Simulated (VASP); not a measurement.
**CdF2 in VASP: how settings move the PBE single point**

Aim: see what changed inputs do to the PBE single point of CdF2 built on the fluorite prototype, under -5.0 % shear in the xy plane.

Program: VASP 6.6.1. PAW datasets, plane waves. Spin-unpolarised (in the reference); all numbers are computed.

## 1. Starting point

The cell comes from an earlier relaxation with r2SCAN in another program, then strained, with the atoms relaxed again. Some of the altered inputs switch spin polarisation on.

The symmetry is Immm (No. 71, orthorhombic); a = 3.715 Å, b = 3.905 Å, c = 5.388 Å in the conventional setting, 13.03 Å³ an atom. Cd has 8 F at 2.30–2.36 Å; F has 4 Cd at 2.30–2.36 Å.

Structure file:

```cif
data_structure
_symmetry_space_group_name_H-M 'P 1'
_symmetry_Int_Tables_number 1
_cell_length_a 3.8107
_cell_length_b 3.8107
_cell_length_c 3.7149
_cell_angle_alpha 60.829
_cell_angle_beta 60.829
_cell_angle_gamma 61.650
_cell_volume 39.09
loop_
_atom_site_label
_atom_site_type_symbol
_atom_site_fract_x
_atom_site_fract_y
_atom_site_fract_z
_atom_site_occupancy
Cd1 Cd 0.00000 0.00000 0.00000 1
F1 F 0.25283 0.25283 0.24717 1
F2 F 0.74717 0.74717 0.75283 1
```

## 2. Baseline

Input file INCAR:

```
ENCUT = 520.000000
SIGMA = 0.020000
EDIFF = 1.00e-07
GGA = PE
PREC = Accurate
IBRION = -1
ISIF = 2
ISMEAR = -1
NBANDS = 20
NELM = 120
NSW = 0
LASPH = .TRUE.
LCHARG = .TRUE.
LELF = .TRUE.
LWAVE = .FALSE.
LREAL = .FALSE.
```

Input file KPOINTS:

```
KPOINTS created by Atomic Simulation Environment
0
Gamma
8 8 8
0 0 0
```

Input file POSCAR:

```
Cd F
 1.0000000000000000
    -0.0673544420000000    2.6941776810000002    2.6941776810000002
     2.6941776810000002   -0.0673544420000000    2.6941776810000002
     2.6268232390000001    2.6268232390000001    0.0000000000000000
 Cd  F
   1   2
Cartesian
 -0.0000000000000000  0.0000000000000000  0.0000000000000000
  1.3134116194999998  1.3134116194999998  1.3623265339827451
  3.9402348585000002  3.9402348585000002  4.0260288280172549
```

A file KPOINTS_OPT adds named points for the levels; it doesn't enter the self-consistent loop.

Potentials: the recommended PBE PAW datasets, 26 valence electrons.

Started as:

```
$ mpirun -np 1 vasp_std
```

The closing lines of the self-consistent loop in OSZICAR:

```text
DAV:  13    -0.108513495475E+02   -0.18323E-05   -0.65727E-06  4180   0.210E-02    0.341E-03
DAV:  14    -0.108513493604E+02    0.18713E-06   -0.58235E-07  4148   0.975E-03    0.750E-04
DAV:  15    -0.108513493922E+02   -0.31808E-07   -0.62991E-08  3372   0.243E-03
   1 F= -.10851349E+02 E0= -.10851349E+02  d E =-.565828E-13
```

Wall time 54 s (1 MPI rank of Intel Xeon Platinum 8488C, shared host); peak memory 0.24 GiB.

Values of the reference: energy (σ→0) -10.8513 eV, pressure 6.36 GPa, gap on the mesh 3.07 eV.

## 3. Variant 1

Input file INCAR:

```
ENCUT = 520.000000
SIGMA = 0.020000
EDIFF = 1.00e-07
GGA = PE
PREC = Accurate
IBRION = -1
ISIF = 2
ISMEAR = -1
NBANDS = 20
NSW = 0
LASPH = .TRUE.
LCHARG = .FALSE.
LWAVE = .FALSE.
LREAL = .FALSE.
LDAU = .TRUE.
LDAUTYPE = 2
LDAUL = 2 -1
LDAUU = 1.0 0
LDAUJ = 0 0
LMAXMIX = 4
NELM = 93
```

KPOINTS is that of step 2.

POSCAR is that of step 2.

Started as:

```
$ mpirun -np 1 vasp_std
```

Standard output, without the iteration lines:

```text
POSCAR found type information on POSCAR CdF
 POSCAR found :  2 types and       3 ions
 LDA part: xc-table for (Slater+PW92), standard interpolation
 POSCAR, INCAR and KPOINTS ok, starting setup
 FFT: planning ... GRIDC
 FFT: planning ... GRID_SOFT
 FFT: planning ... GRID
 WAVECAR not read
 entering main loop
```

OSZICAR:

```text
N       E                     dE             d eps       ncg     rms          rms(c)
DAV:   1     0.197104989489E+03    0.19710E+03   -0.15724E+04  3936   0.132E+03
DAV:   2    -0.387585146611E+01   -0.20098E+03   -0.19266E+03  4116   0.344E+02
DAV:   3    -0.123621429629E+02   -0.84863E+01   -0.84626E+01  4336   0.779E+01
DAV:   4    -0.123983946591E+02   -0.36252E-01   -0.36249E-01  4124   0.522E+00
DAV:   5    -0.123985201004E+02   -0.12544E-03   -0.12544E-03  4312   0.274E-01    0.105E+01
DAV:   6    -0.106681111167E+02    0.17304E+01   -0.39322E+00  4780   0.396E+01    0.794E+00
DAV:   7    -0.107388899253E+02   -0.70779E-01   -0.11059E+00  3920   0.920E+00    0.451E+00
DAV:   8    -0.107364450245E+02    0.24449E-02   -0.17591E-01  3948   0.377E+00    0.883E-01
DAV:   9    -0.107244592716E+02    0.11986E-01   -0.45445E-02  4464   0.255E+00    0.104E-01
DAV:  10    -0.107250545959E+02   -0.59532E-03   -0.34013E-03  3972   0.667E-01    0.142E-01
DAV:  11    -0.107251759744E+02   -0.12138E-03   -0.23876E-04  4088   0.142E-01    0.454E-02
DAV:  12    -0.107251987260E+02   -0.22752E-04   -0.58511E-05  4012   0.633E-02    0.190E-02
DAV:  13    -0.107252002839E+02   -0.15579E-05   -0.80431E-06  4204   0.239E-02    0.507E-03
DAV:  14    -0.107252001775E+02    0.10634E-06   -0.92493E-07  4068   0.125E-02    0.144E-03
DAV:  15    -0.107252002070E+02   -0.29429E-07   -0.61958E-08  3444   0.246E-03
   1 F= -.10725200E+02 E0= -.10725200E+02  d E =-.928005E-11
```

OUTCAR, selected sections:

```text
k-points           NKPTS =     95   k-points in BZ     NKDIM =     95   number of bands    NBANDS=     20

   NELECT =      26.0000    total number of electrons

   dimension x,y,z NGX =    28 NGY =   28 NGZ =   28
   dimension x,y,z NGXF=    56 NGYF=   56 NGZF=   56

  energy-cutoff  :      520.00
  volume of cell :       39.09
      direct lattice vectors                 reciprocal lattice vectors
    -0.067354442  2.694177681  2.694177681    -0.181058911  0.181058911  0.185585384
     2.694177681 -0.067354442  2.694177681     0.181058911 -0.181058911  0.185585384
     2.626823239  2.626823239  0.000000000     0.190343984  0.190343984 -0.185585384

 k-points in reciprocal lattice and weights: KPOINTS created by Atomic Simulation Env
   0.00000000  0.00000000  0.00000000       0.002
   0.12500000  0.00000000  0.00000000       0.008
   0.25000000  0.00000000  0.00000000       0.008
   0.37500000  0.00000000  0.00000000       0.008
   0.50000000  0.00000000  0.00000000       0.004
   0.12500000  0.12500000  0.00000000       0.004
   0.25000000  0.12500000  0.00000000       0.008
   0.37500000  0.12500000  0.00000000       0.008
[... 87 more k-points ...]

 E-fermi :  -0.9404

 k-point     1 :       0.0000    0.0000    0.0000
  band No.  band energies     occupation
      1     -22.1262      2.00000
      2     -21.0231      2.00000
      3      -7.2776      2.00000
      4      -7.2669      2.00000
      5      -7.2435      2.00000
      6      -6.1586      2.00000
      7      -6.1576      2.00000
      8      -2.3535      2.00000
      9      -2.2918      2.00000
     10      -2.2244      2.00000
     11      -2.0448      2.00000
     12      -1.9681      2.00000
     13      -1.8598      2.00000
     14       1.7753      0.00000
     15      10.9640      0.00000
     16      11.4306      0.00000
     17      11.8821      0.00000
     18      16.3343      0.00000
     19      18.4590      0.00000
     20      18.4912      0.00000

 k-point     2 :       0.1250    0.0000    0.0000
  band No.  band energies     occupation
      1     -22.0777      2.00000
      2     -21.0676      2.00000
      3      -7.2268      2.00000
      4      -7.2091      2.00000
      5      -7.0933      2.00000
      6      -6.1716      2.00000
      7      -6.1686      2.00000
      8      -2.7602      2.00000
      9      -2.4558      2.00000
     10      -2.4197      2.00000
     11      -2.0840      2.00000
     12      -1.9104      2.00000
     13      -1.8442      2.00000
     14       2.3336      0.00000
     15      10.4568      0.00000
     16      11.5309      0.00000
     17      12.0932      0.00000
     18      17.2978      0.00000
     19      18.0718      0.00000
     20      18.2223      0.00000

[... the tables of k-points 3 to 95 left out ...]

  Total        1.4125242      1.4125242      1.4164930      0.3078764      0.0000000      0.0000000
  in kB       57.8987660     57.8987660     58.0614430     12.6197211      0.0000000      0.0000000
  external PRESSURE =      57.9529917 kB  Pullay stress =       0.0000000 kB

 POSITION                                       TOTAL-FORCE (eV/Angst)
 -----------------------------------------------------------------------------------
      0.00000      0.00000      0.00000         0.000000      0.000000     -0.000000
      1.31341      1.31341      1.36233         0.000000      0.000000      0.028572
      3.94023      3.94023      4.02603        -0.000000     -0.000000     -0.028572
 -----------------------------------------------------------------------------------
    total drift:                                0.000000      0.000000      0.000000

  FREE ENERGIE OF THE ION-ELECTRON SYSTEM (eV)
  ---------------------------------------------------
  free  energy   TOTEN  =       -10.7252002070 eV

  energy  without entropy=      -10.7252002070  energy(sigma->0) =      -10.72520021
```

Run time: 58 s. Hardware: 1 MPI rank of Intel Xeon Platinum 8488C, shared host; peak memory 0.2 GiB.

Changed: LDAU = .TRUE., LDAUTYPE = 2, LDAUL = 2 -1, LDAUU = 1.0 0, LDAUJ = 0 0, LMAXMIX = 4, NELM = 93. VASP runs to the end. Its total energy is on another scale than the reference's; the pressure goes from 6.4 to 5.8 GPa, the gap on the mesh goes from 3.07 to 3.14 eV.

## 4. Variant 2

INCAR: that of step 2 with these lines changed.

```diff
@@ -12,5 +12,6 @@
 LASPH = .TRUE.
-LCHARG = .TRUE.
-LELF = .TRUE.
+LCHARG = .FALSE.
 LWAVE = .FALSE.
 LREAL = .FALSE.
+ISPIN = 2
+MAGMOM = 1 1 1
```

KPOINTS is that of step 2.

POSCAR is that of step 2.

Started as:

```
$ mpirun -np 1 vasp_std
```

Standard output, without the iteration lines:

```text
POSCAR found type information on POSCAR CdF
 POSCAR found :  2 types and       3 ions
 LDA part: xc-table for (Slater+PW92), standard interpolation
 POSCAR, INCAR and KPOINTS ok, starting setup
 FFT: planning ... GRIDC
 FFT: planning ... GRID_SOFT
 FFT: planning ... GRID
 WAVECAR not read
 entering main loop
```

OSZICAR:

```text
N       E                     dE             d eps       ncg     rms          rms(c)
DAV:   1     0.197679871403E+03    0.19768E+03   -0.15200E+04  7864   0.129E+03
DAV:   2    -0.315026414402E+01   -0.20083E+03   -0.19248E+03  8240   0.344E+02
DAV:   3    -0.115902694617E+02   -0.84400E+01   -0.84166E+01  8748   0.769E+01
DAV:   4    -0.116268511842E+02   -0.36582E-01   -0.36580E-01  8212   0.522E+00
DAV:   5    -0.116269826774E+02   -0.13149E-03   -0.13149E-03  8704   0.281E-01    0.152E+01
DAV:   6    -0.107420911853E+02    0.88489E+00   -0.41909E+00  9904   0.365E+01    0.823E+00
DAV:   7    -0.108609541513E+02   -0.11886E+00   -0.92187E-01  7736   0.860E+00    0.467E+00
DAV:   8    -0.108495137627E+02    0.11440E-01   -0.64328E-02  7940   0.241E+00    0.202E+00
DAV:   9    -0.108512076814E+02   -0.16939E-02   -0.95427E-03  7676   0.140E+00    0.394E-01
DAV:  10    -0.108509383204E+02    0.26936E-03   -0.35591E-03  8704   0.531E-01    0.127E-01
DAV:  11    -0.108511854104E+02   -0.24709E-03   -0.54406E-04  7900   0.193E-01    0.874E-02
DAV:  12    -0.108513336133E+02   -0.14820E-03   -0.72722E-05  7996   0.764E-02    0.390E-02
DAV:  13    -0.108513469999E+02   -0.13387E-04   -0.18270E-05  8264   0.372E-02    0.171E-02
DAV:  14    -0.108513488368E+02   -0.18369E-05   -0.66553E-06  8080   0.220E-02    0.534E-03
DAV:  15    -0.108513492549E+02   -0.41816E-06   -0.71223E-07  8184   0.728E-03    0.278E-03
DAV:  16    -0.108513493586E+02   -0.10366E-06   -0.25394E-07  7708   0.361E-03    0.120E-03
DAV:  17    -0.108513493743E+02   -0.15667E-07   -0.71634E-09  6260   0.828E-04
   1 F= -.10851349E+02 E0= -.10851349E+02  d E =-.564950E-13  mag=     0.0000
```

OUTCAR, selected sections:

```text
k-points           NKPTS =     95   k-points in BZ     NKDIM =     95   number of bands    NBANDS=     20

   NELECT =      26.0000    total number of electrons

   dimension x,y,z NGX =    28 NGY =   28 NGZ =   28
   dimension x,y,z NGXF=    56 NGYF=   56 NGZF=   56

  energy-cutoff  :      520.00
  volume of cell :       39.09
      direct lattice vectors                 reciprocal lattice vectors
    -0.067354442  2.694177681  2.694177681    -0.181058911  0.181058911  0.185585384
     2.694177681 -0.067354442  2.694177681     0.181058911 -0.181058911  0.185585384
     2.626823239  2.626823239  0.000000000     0.190343984  0.190343984 -0.185585384

 k-points in reciprocal lattice and weights: KPOINTS created by Atomic Simulation Env
   0.00000000  0.00000000  0.00000000       0.002
   0.12500000  0.00000000  0.00000000       0.008
   0.25000000  0.00000000  0.00000000       0.008
   0.37500000  0.00000000  0.00000000       0.008
   0.50000000  0.00000000  0.00000000       0.004
   0.12500000  0.12500000  0.00000000       0.004
   0.25000000  0.12500000  0.00000000       0.008
   0.37500000  0.12500000  0.00000000       0.008
[... 87 more k-points ...]

 E-fermi :  -0.7744

 k-point     1 :       0.0000    0.0000    0.0000
  band No.  band energies     occupation
      1     -22.1184      1.00000
      2     -21.0141      1.00000
      3      -6.9400      1.00000
      4      -6.9315      1.00000
      5      -6.9095      1.00000
      6      -5.7171      1.00000
      7      -5.7160      1.00000
      8      -2.3460      1.00000
      9      -2.2840      1.00000
     10      -2.2163      1.00000
     11      -1.8990      1.00000
     12      -1.8218      1.00000
     13      -1.7125      1.00000
     14       1.7650      0.00000
     15      10.9510      0.00000
     16      11.4176      0.00000
     17      11.8690      0.00000
     18      16.3341      0.00000
     19      18.5906      0.00000
     20      18.6216      0.00000

 k-point     2 :       0.1250    0.0000    0.0000
  band No.  band energies     occupation
      1     -22.0699      1.00000
      2     -21.0581      1.00000
      3      -6.8861      1.00000
      4      -6.8706      1.00000
      5      -6.7534      1.00000
      6      -5.7326      1.00000
      7      -5.7296      1.00000
      8      -2.7308      1.00000
      9      -2.4373      1.00000
     10      -2.3907      1.00000
     11      -1.9672      1.00000
     12      -1.7887      1.00000
     13      -1.7087      1.00000
     14       2.3247      0.00000
     15      10.4463      0.00000
     16      11.5186      0.00000
     17      12.0805      0.00000
     18      17.2962      0.00000
     19      18.1860      0.00000
     20      18.3383      0.00000

[... the tables of k-points 3 to 95 left out ...]

  Total        1.5527014      1.5527014      1.5573014      0.3146650      0.0000000      0.0000000
  in kB       63.6445687     63.6445687     63.8331197     12.8979845      0.0000000      0.0000000
  external PRESSURE =      63.7074190 kB  Pullay stress =       0.0000000 kB

 POSITION                                       TOTAL-FORCE (eV/Angst)
 -----------------------------------------------------------------------------------
      0.00000      0.00000      0.00000         0.000000      0.000000      0.000000
      1.31341      1.31341      1.36233         0.000000      0.000000      0.033294
      3.94023      3.94023      4.02603        -0.000000     -0.000000     -0.033294
 -----------------------------------------------------------------------------------
    total drift:                                0.000000      0.000000      0.000000

  FREE ENERGIE OF THE ION-ELECTRON SYSTEM (eV)
  ---------------------------------------------------
  free  energy   TOTEN  =       -10.8513493743 eV

  energy  without entropy=      -10.8513493743  energy(sigma->0) =      -10.85134937
```

It took 1.9 min on 1 MPI rank of Intel Xeon Platinum 8488C, shared host; peak memory 0.25 GiB.

Changed: ISPIN = 2, MAGMOM = 1 1 1. VASP runs to the end. Against the reference the energy moves by less than 0.1 meV/atom. The run starts with moments and ends with 0.00 μB a cell: no net moment is left.

## 5. Comparison

| run | changed | ending | energy change (meV/atom) | pressure (GPa) | gap on the mesh (eV; negative: overlap) | electronic steps | time | usable |
| --- | --- | --- | --- | --- | --- | --- | --- | --- |
| ref. | – | converged | 0 | 6.4 | 3.07 | 15 | 54 s | yes |
| 1 | LDAU = .TRUE., LDAUTYPE = 2, LDAUL = 2 -1, LDAUU = 1.0 0, LDAUJ = 0 0, LMAXMIX = 4, NELM = 93 | converged | – | 5.8 | 3.14 | 15 | 58 s | yes |
| 2 | ISPIN = 2, MAGMOM = 1 1 1 | converged | 0.0 | 6.4 | – | 17 | 1.9 min | yes |

Of 2 altered inputs, 2 gave usable results.
